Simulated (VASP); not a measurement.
All values below come from vdW-DF-cx, VASP's PBE PAW potentials (set 64) (plane waves; VASP).

VASP ran on this input.

POSCAR:
```
EuS
1
    0.0000000000     2.8985232836     2.8985232836
    2.8985232836     0.0000000000     2.8985232836
    2.8985232836     2.8985232836     0.0000000000
Eu S
1 1
Direct
  0.0000000000   0.0000000000   0.0000000000
  0.5000000000   0.5000000000   0.5000000000
```

INCAR:
```
# general
SYSTEM   = EuS
PREC     = Accurate
ENCUT    = 520
LREAL    = F   # projection in real space or not
LASPH    = T   # aspherical one-centre terms
ICHARG   = 11   # fixed density

# electronic loop
EDIFF    = 1E-7
NELM     = 100
ALGO     = Normal
LMAXMIX  = 6   # l cut-off of mixed one-centre charges

# smearing
ISMEAR   = 0
SIGMA    = 0.05

# functional
GGA      = CX
LUSE_VDW = T
AGGAC    = 0.0

# output
LWAVE    = F
LCHARG   = F
LORBIT   = 11
```

KPOINTS:
```
k-points along high-symmetry lines
15
Line-mode
Reciprocal
  0.000000   0.000000   0.000000 ! GAMMA
  0.500000   0.000000   0.500000 ! X

  0.500000   0.000000   0.500000 ! X
  0.625000   0.250000   0.625000 ! U

  0.375000   0.375000   0.750000 ! K
  0.000000   0.000000   0.000000 ! GAMMA

  0.000000   0.000000   0.000000 ! GAMMA
  0.500000   0.500000   0.500000 ! L

  0.500000   0.500000   0.500000 ! L
  0.500000   0.250000   0.750000 ! W

  0.500000   0.250000   0.750000 ! W
  0.500000   0.000000   0.500000 ! X
```

POTCAR, in this order: Eu_2 S (PBE.64 set). Program: vasp_std. Read from the step before: CHGCAR.

The run wrote:

### OSZICAR
```
       N       E                     dE             d eps       ncg     rms          rms(c)
DAV:   1     0.711244883080E+02    0.71124E+02   -0.59450E+03  2076   0.112E+03
DAV:   2     0.608251405035E+00   -0.70516E+02   -0.66433E+02  2910   0.290E+02
DAV:   3    -0.542100565212E+01   -0.60293E+01   -0.54158E+01  3251   0.629E+01
DAV:   4    -0.555086397784E+01   -0.12986E+00   -0.12941E+00  3104   0.732E+00
DAV:   5    -0.555314986891E+01   -0.22859E-02   -0.22814E-02  3129   0.932E-01
DAV:   6    -0.555319428698E+01   -0.44418E-04   -0.44402E-04  3081   0.119E-01
DAV:   7    -0.555319484318E+01   -0.55620E-06   -0.55618E-06  3197   0.164E-02
DAV:   8    -0.555319485959E+01   -0.16416E-07   -0.16405E-07  2654   0.151E-03
   1 F= -.55531949E+01 E0= -.55531949E+01  d E =-.905786E-18
```

OUTCAR:
```
 val. band max:        2.1241028022   @ k =   0.0000   0.0000   0.0000

 cond. band min:       3.9541389218   @ k =   0.5000   0.0000   0.5000



 k-point     1 :       0.0000    0.0000    0.0000
  band No.  band energies     occupation
      1     -13.7678      2.00000
      2     -13.7678      2.00000
      3     -13.7678      2.00000
      4      -9.0383      2.00000
      5       2.1241      2.00000
      6       2.1241      2.00000
      7       2.1241      2.00000
      8       6.1192      0.00000
      9       6.1192      0.00000
     10       6.1192      0.00000
     11       6.2332      0.00000

 k-point     2 :       0.0357    0.0000    0.0357
  band No.  band energies     occupation
      1     -13.7775      2.00000
      2     -13.7698      2.00000
      3     -13.7698      2.00000
      4      -9.0175      2.00000
      5       2.0013      2.00000
      6       2.1078      2.00000
      7       2.1078      2.00000
      8       6.0735      0.00000
      9       6.1814      0.00000
     10       6.1814      0.00000
     11       6.3145      0.00000

 k-point     3 :       0.0714    0.0000    0.0714
  band No.  band energies     occupation
      1     -13.8051      2.00000
      2     -13.7756      2.00000
      3     -13.7756      2.00000
      4      -8.9582      2.00000
      5       1.6894      2.00000
      6       2.0628      2.00000
      7       2.0628      2.00000
      8       5.9447      0.00000
      9       6.3632      0.00000
     10       6.3632      0.00000
     11       6.4800      0.00000

 k-point     4 :       0.1071    0.0000    0.1071
  band No.  band energies     occupation
      1     -13.8468      2.00000
      2     -13.7850      2.00000
      3     -13.7850      2.00000
      4      -8.8695      2.00000
      5       1.2948      2.00000
      6       1.9990      2.00000
      7       1.9990      2.00000
      8       5.7538      0.00000
      9       6.6479      0.00000
     10       6.6517      0.00000
...
```

The 4f electrons are frozen in the core of the lanthanide potential, so 4f levels, which can set the real gap, and their magnetism are missing. The density is held fixed in this step, so its total energy and stress have no physical meaning.

The compound is EuS in the rock salt structure. It was relaxed first, which changed the volume by -8 %.
